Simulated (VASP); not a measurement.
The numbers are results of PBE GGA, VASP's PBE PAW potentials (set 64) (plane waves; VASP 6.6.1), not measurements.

The input files of a VASP run:

POSCAR:
```
Ca
1
    0.0000000000     2.1069429766     2.1069429766
    2.1069429766     0.0000000000     2.1069429766
    2.1069429766     2.1069429766    -0.0000000000
Ca
1
Direct
  1.0000000000   1.0000000000   0.0000000000
```

### KPOINTS
```
kpoints
0
G
  15 15 15
```

### INCAR
```
! general
SYSTEM  = Ca
PREC    = Accurate
ENCUT   = 500
LREAL   = .False.
LASPH   = .True.

! electronic loop
EDIFF   = 1E-6
NELM    = 100
ALGO    = Normal

! smearing
ISMEAR  = 1
SIGMA   = 0.1

! functional
GGA     = PE

! ions
IBRION  = 2
NSW     = 40
ISIF    = 3
EDIFFG  = -0.02
PSTRESS = 450

! output
LWAVE   = .False.
LCHARG  = .False.
```

POTCAR, in this order: Ca_sv (PBE.64 set). Program: vasp_std.

### Question
Estimate the energy per atom (σ→0), band gap (on the k-mesh).

### Answer

* **energy per atom (σ→0)**: 0.071 eV/atom
* **band gap (on the k-mesh)**: none (metal, semimetal or under 0.01 eV)

### OSZICAR
```
...
DAV:   4     0.293758411465E-01   -0.32587E-01   -0.32385E-01  2697   0.447E+00
DAV:   5     0.282702061917E-01   -0.11056E-02   -0.11031E-02  3002   0.592E-01    0.154E+00
DAV:   6     0.606250450292E-01    0.32355E-01   -0.19138E-02  3229   0.943E-01    0.770E-01
DAV:   7     0.712219786384E-01    0.10597E-01   -0.24472E-02  3131   0.943E-01    0.177E-01
DAV:   8     0.705312605721E-01   -0.69072E-03   -0.91372E-04  3297   0.251E-01    0.228E-02
DAV:   9     0.705390239053E-01    0.77633E-05   -0.66406E-05  3281   0.748E-02    0.567E-03
DAV:  10     0.705399383527E-01    0.91445E-06   -0.10039E-06  1547   0.122E-02
   1 F= 0.53245424E+01 E0= 0.53248047E+01  d E =0.532454E+01
```

The compound is Ca in the fcc structure. It was relaxed first under an external pressure of 45 GPa, with the fcc symmetry kept; real calcium is no longer fcc at this pressure. F and E0 in the last line of OSZICAR include the pressure–volume term, which the energy per atom leaves out.
